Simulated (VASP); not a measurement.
All values below come from PBE GGA, VASP's PBE PAW potentials (set 64) (plane waves; VASP).

A VASP calculation is set up with these files.

**KPOINTS**
```
Automatic mesh
0
Gamma
1 1 1
0 0 0
```

INCAR:
```
SYSTEM = C35Si35
PREC = Normal
ENCUT = 400
EDIFF = 1E-5
NELM = 100
ALGO = Fast
LREAL = Auto
LASPH = .TRUE.
ISMEAR = 0
SIGMA = 0.05
GGA = PE
LWAVE = .FALSE.
LCHARG = .FALSE.
NELMIN = 4
ISYM = 0
NELECT = 282.0
IBRION = 2
ISIF = 2
NSW = 60
EDIFFG = -0.03
```

File POSCAR:
```
C35Si35
1.0
  4.6409808260  -8.0384148411   0.0000000000
  4.6409808260   8.0384148411   0.0000000000
  0.0000000000   0.0000000000  10.1276834096
Si C
35 35
Cartesian
  0.0000000000   0.0000000000   0.0000000000
  0.0279247816  -0.0021944873   5.1099530474
  1.5969568612  -0.8597647362   7.5678405340
  1.5102401345   0.9047075135   2.5430815595
  1.5469920617   2.6794689342   0.0000000000
  1.5335703451   2.6304506805   5.0579980315
  3.0491476076   1.8036514836   7.5506133446
  3.0939887643   3.5726332841   2.5337438354
  3.0939887643   5.3589459069   0.0000000000
  3.0939887643   5.3589459069   5.0638417048
  4.6409808260   4.4657895955   7.5975855402
  4.6409808260   6.2521022183   2.5337438354
  1.5469920617  -2.6794689342   0.0000000000
  6.1669863724   5.3435121504   5.1104290485
  3.0939887643  -3.5726332841   7.5975855402
  3.1024771183  -1.8143988443   2.5625064563
  3.0939841233  -0.0000000000   0.0000000000
  4.6602501784  -0.8572487123   7.6229351318
  4.6527178665   0.9240238244   2.5593567468
  4.6409808260   2.6794769726   0.0000000000
  4.6252664649   2.6433684132   5.0265515745
  6.1879775287   1.7863126228   7.5975855402
  6.1879728877   3.5726332841   2.5337438354
  3.0939887643  -5.3589459069   0.0000000000
  3.0939887643  -5.3589459069   5.0638417048
  4.6409808260  -6.2521022183   7.5975855402
  4.6409808260  -4.4657895955   2.5337438354
  4.6409808260  -2.6794769726   0.0000000000
  4.6167641880  -2.6538022756   5.0815854061
  6.1879728877  -3.5726332841   7.5975855402
  6.1879775287  -1.7863126228   2.5337438354
  6.1879775287   0.0000000000   0.0000000000
  6.1808536231   0.0438977834   5.0203736876
  7.7349695903  -0.8931563114   7.5975855402
  7.7349695903   0.8931563114   2.5337438354
  0.0000000000   0.0000000000   8.2252993579
  0.0000000000   0.0000000000   3.1614576531
  1.5469920617   0.8931563114   0.6409810830
  1.5469920617   2.6794689342   8.2252993579
  1.5469920617   2.6794689342   3.1614576531
  3.0531017232   1.7624304923   5.6679377648
  3.0939887643   3.5726332841   0.6409810830
  3.0939887643   5.3589459069   8.2252993579
  3.0939887643   5.3589459069   3.1614576531
  4.6409808260   4.4657895955   5.7048227878
  4.6409808260   6.2521022183   0.6409810830
  1.5469920617  -2.6794689342   8.2252993579
  1.5469920617  -2.6794689342   3.1614576531
  3.0939887643  -3.5726332841   5.7048227878
  3.0939841233  -1.7863126228   0.6409810830
  3.1006856997  -0.0065432697   8.1908753620
  3.0800101301  -0.0385763528   3.1883669080
  4.6206950988  -0.9138311144   5.6732142879
  4.6409808260   0.8931643498   0.6409810830
  4.6409808260   2.6794769726   8.2252993579
  4.6409808260   2.6794769726   3.1614576531
  6.1879775287   1.7863126228   5.7048227878
  6.1879728877   3.5726332841   0.6409810830
  3.0939887643  -5.3589459069   8.2252993579
  3.0939887643  -5.3589459069   3.1614576531
  4.6409808260  -6.2521022183   5.7048227878
  4.6409808260  -4.4657895955   0.6409810830
  4.6409808260  -2.6794769726   8.2252993579
  4.6409808260  -2.6794769726   3.1614576531
  6.1879728877  -3.5726332841   5.7048227878
  6.1879775287  -1.7863126228   0.6409810830
  6.1879775287   0.0000000000   8.2252993579
  6.1879775287   0.0000000000   3.1614576531
  7.7349695903  -0.8931563114   5.7048227878
  7.7349695903   0.8931563114   0.6409810830
```

POTCAR, in this order: Si C (PBE.64 set). Program: vasp_gam.

Output

File OSZICAR:
```
...
RMM:   2    -0.494919447720E+03   -0.46355E-02   -0.22241E-01   354   0.105E+00    0.423E-01
RMM:   3    -0.494916991132E+03    0.24566E-02   -0.42958E-02   356   0.435E-01    0.218E-01
RMM:   4    -0.494917153414E+03   -0.16228E-03   -0.13049E-02   371   0.209E-01    0.100E-01
RMM:   5    -0.494917347378E+03   -0.19396E-03   -0.24011E-03   386   0.915E-02    0.500E-02
RMM:   6    -0.494917382047E+03   -0.34668E-04   -0.39806E-04   374   0.413E-02    0.138E-02
RMM:   7    -0.494917385948E+03   -0.39012E-05   -0.85054E-05   340   0.185E-02
   6 F= -.49491739E+03 E0= -.49491739E+03  d E =-.898135E-01
       N       E                     dE             d eps       ncg     rms          rms(c)
DAV:   1    -0.494919081690E+03   -0.16996E-02   -0.38553E-01   396   0.133E+00    0.141E-01
RMM:   2    -0.494919219798E+03   -0.13811E-03   -0.57037E-03   354   0.168E-01    0.675E-02
RMM:   3    -0.494919168899E+03    0.50898E-04   -0.11431E-03   359   0.697E-02    0.386E-02
RMM:   4    -0.494919166484E+03    0.24152E-05   -0.29216E-04   365   0.328E-02    0.183E-02
RMM:   5    -0.494919171592E+03   -0.51079E-05   -0.61486E-05   271   0.150E-02
   7 F= -.49491917E+03 E0= -.49491917E+03  d E =-.915991E-01
       N       E                     dE             d eps       ncg     rms          rms(c)
DAV:   1    -0.494961117895E+03   -0.41951E-01   -0.12009E+01   362   0.741E+00    0.748E-01
RMM:   2    -0.494962405380E+03   -0.12875E-02   -0.15472E-01   354   0.887E-01    0.362E-01
RMM:   3    -0.494959735006E+03    0.26704E-02   -0.32268E-02   354   0.380E-01    0.157E-01
RMM:   4    -0.494960162410E+03   -0.42740E-03   -0.80028E-03   381   0.170E-01    0.909E-02
RMM:   5    -0.494960261656E+03   -0.99246E-04   -0.13717E-03   374   0.724E-02    0.393E-02
RMM:   6    -0.494960289897E+03   -0.28241E-04   -0.32395E-04   374   0.343E-02    0.145E-02
RMM:   7    -0.494960291073E+03   -0.11756E-05   -0.72788E-05   316   0.165E-02
   8 F= -.49496029E+03 E0= -.49496029E+03  d E =-.411195E-01
       N       E                     dE             d eps       ncg     rms          rms(c)
DAV:   1    -0.494960295294E+03   -0.53964E-05   -0.90155E-04   396   0.647E-02    0.814E-03
RMM:   2    -0.494960295768E+03   -0.47433E-06   -0.16717E-05   219   0.939E-03    0.385E-03
RMM:   3    -0.494960295805E+03   -0.37093E-07   -0.39125E-06   209   0.425E-03    0.242E-03
RMM:   4    -0.494960295860E+03   -0.55283E-07   -0.67349E-07   131   0.206E-03
   9 F= -.49496030E+03 E0= -.49496030E+03  d E =-.411243E-01
       N       E                     dE             d eps       ncg     rms          rms(c)
DAV:   1    -0.494974195075E+03   -0.13899E-01   -0.41283E+00   364   0.469E+00    0.467E-01
RMM:   2    -0.494975869052E+03   -0.16740E-02   -0.63073E-02   354   0.582E-01    0.229E-01
RMM:   3    -0.494975121467E+03    0.74758E-03   -0.12577E-02   354   0.241E-01    0.113E-01
RMM:   4    -0.494975258759E+03   -0.13729E-03   -0.39259E-03   381   0.114E-01    0.564E-02
RMM:   5    -0.494975293543E+03   -0.34785E-04   -0.52269E-04   374   0.476E-02    0.261E-02
RMM:   6    -0.494975305365E+03   -0.11822E-04   -0.13126E-04   348   0.226E-02    0.936E-03
RMM:   7    -0.494975306093E+03   -0.72782E-06   -0.28748E-05   242   0.107E-02
  10 F= -.49497531E+03 E0= -.49497531E+03  d E =-.150102E-01
       N       E                     dE             d eps       ncg     rms          rms(c)
DAV:   1    -0.494975461460E+03   -0.15609E-03   -0.37516E-02   404   0.446E-01    0.459E-02
RMM:   2    -0.494975474219E+03   -0.12759E-04   -0.57629E-04   354   0.555E-02    0.218E-02
RMM:   3    -0.494975467307E+03    0.69112E-05   -0.11535E-04   353   0.229E-02    0.115E-02
RMM:   4    -0.494975467599E+03   -0.29111E-06   -0.29857E-05   239   0.105E-02
  11 F= -.49497547E+03 E0= -.49497547E+03  d E =-.151717E-01
       N       E                     dE             d eps       ncg     rms          rms(c)
DAV:   1    -0.494979494788E+03   -0.40275E-02   -0.11134E+00   364   0.263E+00    0.272E-01
RMM:   2    -0.494979883768E+03   -0.38898E-03   -0.18997E-02   354   0.328E-01    0.126E-01
RMM:   3    -0.494979657712E+03    0.22606E-03   -0.39429E-03   355   0.134E-01    0.561E-02
RMM:   4    -0.494979704013E+03   -0.46301E-04   -0.10880E-03   383   0.613E-02    0.276E-02
RMM:   5    -0.494979711848E+03   -0.78351E-05   -0.14002E-04   362   0.249E-02    0.131E-02
RMM:   6    -0.494979714275E+03   -0.24274E-05   -0.30517E-05   247   0.116E-02
  12 F= -.49497971E+03 E0= -.49497971E+03  d E =-.424668E-02
       N       E                     dE             d eps       ncg     rms          rms(c)
DAV:   1    -0.494979842111E+03   -0.13026E-03   -0.24452E-02   396   0.390E-01    0.409E-02
RMM:   2    -0.494979847114E+03   -0.50033E-05   -0.40414E-04   354   0.479E-02    0.185E-02
RMM:   3    -0.494979841264E+03    0.58496E-05   -0.85460E-05   353   0.198E-02    0.797E-03
RMM:   4    -0.494979842021E+03   -0.75647E-06   -0.19925E-05   223   0.892E-03
  13 F= -.49497984E+03 E0= -.49497984E+03  d E =-.437442E-02
       N       E                     dE             d eps       ncg     rms          rms(c)
DAV:   1    -0.494981542394E+03   -0.17011E-02   -0.21626E-01   380   0.117E+00    0.116E-01
RMM:   2    -0.494981677418E+03   -0.13502E-03   -0.36530E-03   354   0.144E-01    0.554E-02
RMM:   3    -0.494981665812E+03    0.11606E-04   -0.77249E-04   363   0.597E-02    0.295E-02
RMM:   4    -0.494981672025E+03   -0.62130E-05   -0.18946E-04   378   0.271E-02    0.130E-02
RMM:   5    -0.494981673966E+03   -0.19411E-05   -0.23967E-05   227   0.108E-02
  14 F= -.49498167E+03 E0= -.49498167E+03  d E =-.183195E-02
       N       E                     dE             d eps       ncg     rms          rms(c)
DAV:   1    -0.494981769231E+03   -0.97206E-04   -0.17900E-02   396   0.336E-01    0.335E-02
RMM:   2    -0.494981782135E+03   -0.12903E-04   -0.32161E-04   354   0.427E-02    0.160E-02
RMM:   3    -0.494981782028E+03    0.10701E-06   -0.69939E-05   334   0.179E-02    0.884E-03
RMM:   4    -0.494981782482E+03   -0.45423E-06   -0.14728E-05   215   0.817E-03
  15 F= -.49498178E+03 E0= -.49498178E+03  d E =-.194046E-02
       N       E                     dE             d eps       ncg     rms          rms(c)
DAV:   1    -0.494982685771E+03   -0.90374E-03   -0.18509E-01   356   0.109E+00    0.107E-01
RMM:   2    -0.494982759040E+03   -0.73269E-04   -0.28771E-03   354   0.127E-01    0.505E-02
RMM:   3    -0.494982739929E+03    0.19111E-04   -0.67356E-04   361   0.535E-02    0.249E-02
RMM:   4    -0.494982747998E+03   -0.80684E-05   -0.16914E-04   378   0.244E-02    0.118E-02
RMM:   5    -0.494982749350E+03   -0.13529E-05   -0.20008E-05   223   0.101E-02
  16 F= -.49498275E+03 E0= -.49498275E+03  d E =-.966869E-03
       N       E                     dE             d eps       ncg     rms          rms(c)
DAV:   1    -0.494982757949E+03   -0.99518E-05   -0.14754E-03   412   0.967E-02    0.968E-03
RMM:   2    -0.494982758963E+03   -0.10133E-05   -0.27493E-05   236   0.124E-02    0.469E-03
RMM:   3    -0.494982758986E+03   -0.23239E-07   -0.59754E-06   197   0.519E-03    0.256E-03
RMM:   4    -0.494982759052E+03   -0.66029E-07   -0.15458E-06   167   0.250E-03
  17 F= -.49498276E+03 E0= -.49498276E+03  d E =-.976570E-03
       N       E                     dE             d eps       ncg     rms          rms(c)
DAV:   1    -0.494983115449E+03   -0.35646E-03   -0.10245E-01   356   0.817E-01    0.816E-02
RMM:   2    -0.494983158877E+03   -0.43429E-04   -0.16734E-03   354   0.971E-02    0.389E-02
RMM:   3    -0.494983147367E+03    0.11511E-04   -0.37514E-04   361   0.403E-02    0.196E-02
RMM:   4    -0.494983150575E+03   -0.32081E-05   -0.90379E-05   357   0.186E-02
  18 F= -.49498315E+03 E0= -.49498315E+03  d E =-.391523E-03
```

**OUTCAR**
```
------------------------ aborting loop because EDIFF is reached ----------------------------------------
  FORCE on cell =-STRESS in cart. coord.  units (eV):
  Direction    XX          YY          ZZ          XY          YZ          ZX
  --------------------------------------------------------------------------------------
  Total       25.1926141     24.7966701      8.1806037      0.3857115     -0.2378985     -0.4726556
  in kB       53.4150348     52.5755281     17.3450532      0.8178108     -0.5044080     -1.0021555
  external PRESSURE =      41.1118720 kB  Pullay stress =       0.0000000 kB
  volume of cell :      755.65
      direct lattice vectors                 reciprocal lattice vectors
     4.640980826 -8.038414841  0.000000000     0.107735847 -0.062201318  0.000000000
     4.640980826  8.038414841  0.000000000     0.107735847  0.062201318  0.000000000
     0.000000000  0.000000000 10.127683410     0.000000000  0.000000000  0.098739263
  FREE ENERGIE OF THE ION-ELECTRON SYSTEM (eV)
  ---------------------------------------------------
  free  energy   TOTEN  =      -494.9831505746 eV

  energy  without entropy=     -494.9831505746  energy(sigma->0) =     -494.98315057

 reached required accuracy - stopping structural energy minimisation
```
(Selected blocks of OUTCAR.)

File CONTCAR:
```
C35Si35
   1.00000000000000
     4.6409808259999998   -8.0384148410999998    0.0000000000000000
     4.6409808259999998    8.0384148410999998    0.0000000000000000
     0.0000000000000000    0.0000000000000000   10.1276834095999995
  Si              C
    35    35
Direct
     0.0003496887850535    0.0004744634929432    0.9997004269410115
     0.0024022582124660    0.0013867016218516    0.5017623586759852
     0.2233317721549279    0.1135735500658469    0.7477840741905982
     0.1166092133892413    0.2249238744169260    0.2518477923727268
     0.9988514536573464    0.3313652338919937    0.0001636034050860
     0.0058610182284808    0.3366108075414440    0.5013358376415529
     0.2211501716233270    0.4450583555148665    0.7467621561015366
     0.1109335565629634    0.5539014272261966    0.2514781910486593
     0.9991342793638397    0.6651129789729098    0.9997097820619114
     0.9983139784317978    0.6633974464007338    0.5005575204165108
     0.2211900543848500    0.7752002118083960    0.7489685593435713
     0.1106693976723580    0.8881155117778753    0.2516018942586143
     0.3332968271489630    0.0004481099768521    0.9996686834054727
     0.3322647491259348    0.0012006728249297    0.5016058415749303
     0.5553208657106972    0.1117654196822111    0.7516065586503737
     0.4416008663857710    0.2248665971927405    0.2518240355746587
     0.3327769930662348    0.3323236668819270    0.0017669752306930
     0.5571027933235159    0.4451018835968032    0.7467918815903141
     0.4410170987976504    0.5487081008288796    0.2518202598382495
     0.3338009980671902    0.6666334178476701    0.0004690944801431
     0.3316514312134804    0.6606765475358328    0.5013023154637004
     0.5549228603393912    0.7767304575107655    0.7515301168333515
     0.4429777537388395    0.8877315575132861    0.2524553776277406
     0.6668428765845195    0.0005085086570844    0.0011482279772397
     0.6651120432920438    0.9970062458034180    0.5005858386292973
     0.8895407281101495    0.1117621265607521    0.7516311927846355
     0.7779604837918791    0.2227113100760089    0.2521379824776499
     0.6656970977392785    0.3313458524830061    0.0001622943138503
     0.6639960291526066    0.3366590547259143    0.5013382159429118
     0.8874717011662612    0.4417903081302380    0.7475195370521871
     0.7762574572583224    0.5539321763617754    0.2514746449350172
     0.6660678879028351    0.6666791778433013    0.0004860649799187
     0.6624134120583066    0.6608027356266937    0.5013356171353262
     0.8871853644840199    0.7752370625110541    0.7489938302422807
     0.7780713759862383    0.8878146093616182    0.2525119448624074
     0.0010723228026500    0.9992075674256867    0.8103672620356461
     0.0020512983211883    0.0007044862013566    0.3139710576956763
     0.1080145359294571    0.2197839897210106    0.0597443101960249
     0.9985125042372809    0.3317977166700675    0.8141014298184185
     0.9999084127839180    0.3320544571519727    0.3124877270010816
     0.2107760684244537    0.4569645703454143    0.5697845842841053
     0.1107114460143079    0.5546637990885064    0.0614844191803928
     0.9988469027891649    0.6645559066411754    0.8116546619555302
     0.9994027498160984    0.6655897251607413    0.3124510751472056
     0.2213085034884996    0.7809196356472723    0.5609882628933290
     0.1105720584429496    0.8879674485967831    0.0611752657876455
     0.3312020412215745    0.9991822216441165    0.8102939367702737
     0.3319117120964225    0.0006608482287906    0.3138871034619756
     0.5543012004379080    0.1116362519380331    0.5626342009826485
     0.4449607729587389    0.2197412989987506    0.0596815916732253
     0.3335913017317467    0.3340623438535761    0.8113826845866058
     0.3321399819057693    0.3310075916992276    0.2947068761282838
     0.5795910042953875    0.4571070108590931    0.5698904779134359
     0.4451404722381576    0.5570635558879602    0.0599567966264383
     0.3339674348937238    0.6679175482683991    0.8147280939631288
     0.3331036863536222    0.6661826945246125    0.3124389679953254
     0.5553046088400396    0.7773958621005749    0.5623116380209678
     0.4438442910080802    0.8895691413231940    0.0622709063428185
     0.6664434683808521    0.9998187070757373    0.8136512542910349
     0.6662713165436049    0.9993128664906147    0.3133447198068796
     0.8905173987681905    0.1116178961295222    0.5626626405035301
     0.7773966188143613    0.2215597131516496    0.0632220528644938
     0.6664009452414140    0.3317999092549428    0.8140861335499082
     0.6654058537264967    0.3320749661464756    0.3124894617759708
     0.8860555939892106    0.4388612583758179    0.5583986856137739
     0.7771590347997988    0.5546498925655248    0.0614727061340978
     0.6671254265827361    0.6679728559135774    0.8147531194320328
     0.6664130494296712    0.6662407446138543    0.3124765153108038
     0.8929613360468512    0.7810506182475482    0.5610068396427061
     0.7789811097348761    0.8896507377936690    0.0623218125544954
```

At this cut-off the stress carries a Pulay error, which pulls relaxed volumes low. The cell is charged, with a uniform compensating background. The supercell is sampled at Γ alone, which is coarse: total energies, pressure and levels can be off, energies of defects by several tenths of an eV.

The cell is a supercell with a defect, built from SiC (4h): vac_Si-vac_C, charge -2. The run is not spin-polarised, so no state with unpaired spins was tried.
